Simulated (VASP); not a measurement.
Consider the following.

```
CELL_PARAMETERS angstrom
      1.94753    -3.37322     0.00000
      1.94753     3.37322     0.00000
      0.00000     0.00000     6.37961
ATOMIC_POSITIONS crystal
  Zn 0.66667 0.33333 0.50012
  Zn 0.33333 0.66667 0.00012
  S  0.66667 0.33333 0.87488
  S  0.33333 0.66667 0.37488
```

Calculation: RPBE GGA, VASP's PBE PAW potentials (set 64) (plane waves; VASP 6.6.1). Run with 520 eV cut-off, 7×7×4 Γ-centred mesh, tetrahedra with Blöchl corrections, potentials Zn S.

The cores are frozen, which limits the accuracy of field gradients.

Give the principal components of the electric field gradient (V/Å²) and the asymmetry η at each nucleus.

```csv
atom,Vxx,Vyy,Vzz,η
Zn1,-0.3,-0.3,0.6,0.02
Zn2,-0.3,-0.3,0.6,0.02
S3,-1.1,-1.1,2.2,0.00
S4,-1.1,-1.1,2.2,0.00
```

The compound is ZnS in the wurtzite structure, the high-temperature form. Every atom sits on a threefold axis, so η is zero by symmetry, and the 0.02 at Zn is numerical noise. It was relaxed first, which changed the volume by +6 %.
